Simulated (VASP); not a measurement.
Computed with PBEsol GGA, VASP's PBE PAW potentials (set 64) (plane waves; VASP 6.6.1).

VASP ran on this input.

KPOINTS:
```
k-points along high-symmetry lines
15
Line-mode
Reciprocal
  0.000000   0.000000   0.000000 ! GAMMA
  0.500000   0.000000   0.500000 ! X

  0.500000   0.000000   0.500000 ! X
  0.625000   0.250000   0.625000 ! U

  0.375000   0.375000   0.750000 ! K
  0.000000   0.000000   0.000000 ! GAMMA

  0.000000   0.000000   0.000000 ! GAMMA
  0.500000   0.500000   0.500000 ! L

  0.500000   0.500000   0.500000 ! L
  0.500000   0.250000   0.750000 ! W

  0.500000   0.250000   0.750000 ! W
  0.500000   0.000000   0.500000 ! X
```

INCAR:
```
ALGO=Normal
EDIFF=1E-7
ENCUT=400
GGA=PS
ICHARG=11
ISMEAR=0
LASPH=T
LCHARG=F
LMAXMIX=6
LORBIT=11
LREAL=F
LWAVE=F
NELM=100
PREC=Accurate
SIGMA=0.05
SYSTEM=TaSb
```

File POSCAR:
```
TaSb
1
    0.0000000000     2.7922984663     2.7922984663
    2.7922984663     0.0000000000     2.7922984663
    2.7922984663     2.7922984663     0.0000000000
Ta Sb
1 1
Direct
  0.0000000000   0.0000000000   0.0000000000
  0.5000000000   0.5000000000   0.5000000000
```

POTCAR, in this order: Ta_pv Sb (PBE.64 set). Program: vasp_std. Read from the step before: CHGCAR.

The run wrote:

### OSZICAR
```
       N       E                     dE             d eps       ncg     rms          rms(c)
DAV:   1     0.738371030421E+02    0.73837E+02   -0.71907E+03  2256   0.981E+02
DAV:   2    -0.111811073516E+02   -0.85018E+02   -0.81426E+02  2660   0.243E+02
DAV:   3    -0.139825988871E+02   -0.28015E+01   -0.26757E+01  2608   0.410E+01
DAV:   4    -0.140384392197E+02   -0.55840E-01   -0.55654E-01  2440   0.577E+00
DAV:   5    -0.140396157355E+02   -0.11765E-02   -0.11764E-02  2676   0.828E-01
DAV:   6    -0.140396485680E+02   -0.32832E-04   -0.32833E-04  2524   0.126E-01
DAV:   7    -0.140396495617E+02   -0.99368E-06   -0.99446E-06  2740   0.210E-02
DAV:   8    -0.140396495996E+02   -0.37870E-07   -0.37009E-07  1964   0.380E-03
   1 F= -.14039650E+02 E0= -.14038832E+02  d E =-.163511E-02
```

OUTCAR:
```
 val. band max:        8.0894852046   @ k =   0.5000   0.3036   0.6964

 cond. band min:       8.1184472492   @ k =   0.5000   0.3571   0.6429



 k-point     1 :       0.0000    0.0000    0.0000
  band No.  band energies     occupation
      1     -27.1260      2.00000
      2     -27.1260      2.00000
      3     -27.1260      2.00000
      4      -4.4594      2.00000
      5       6.9347      2.00000
      6       6.9347      2.00000
      7       6.9347      2.00000
      8       7.5827      2.00000
      9       7.5827      2.00000
     10       8.7429      0.00000
     11       8.7429      0.00000
     12       8.7429      0.00000

 k-point     2 :       0.0357    0.0000    0.0357
  band No.  band energies     occupation
      1     -27.1266      2.00000
      2     -27.1263      2.00000
      3     -27.1263      2.00000
      4      -4.4323      2.00000
      5       6.8854      2.00000
      6       6.8854      2.00000
      7       6.9059      2.00000
      8       7.2248      2.00000
      9       7.5920      2.00000
     10       8.8152      0.00000
     11       8.8152      0.00000
     12       9.0155      0.00000

 k-point     3 :       0.0714    0.0000    0.0714
  band No.  band energies     occupation
      1     -27.1283      2.00000
      2     -27.1272      2.00000
      3     -27.1272      2.00000
      4      -4.3516      2.00000
      5       6.5609      2.00000
      6       6.7619      2.00000
      7       6.7619      2.00000
      8       6.8231      2.00000
      9       7.6199      2.00000
     10       9.0050      0.00000
     11       9.0050      0.00000
     12       9.4384      0.00000

 k-point     4 :       0.1071    0.0000    0.1071
  band No.  band energies     occupation
      1     -27.1310      2.00000
      2     -27.1285      2.00000
      3     -27.1285      2.00000
      4      -4.2202      2.00000
      5       5.8548      2.00000
      6       6.6085      2.00000
      7       6.6085      2.00000
...
```

The density is held fixed in this step, so its total energy and stress have no physical meaning. The bands are those of a metal: band 9 crosses the Fermi level, so the space between the printed "val. band max" and "cond. band min" is no band gap but comes from the spacing of the k-points. Unless said otherwise, spin-orbit coupling is left out, though it shifts the bands of the heavy elements here.

The structure was generated: TaSb was put into the rock salt type (Fm-3m), which need not be its known phase. It was relaxed first, which changed the volume by -41 %.
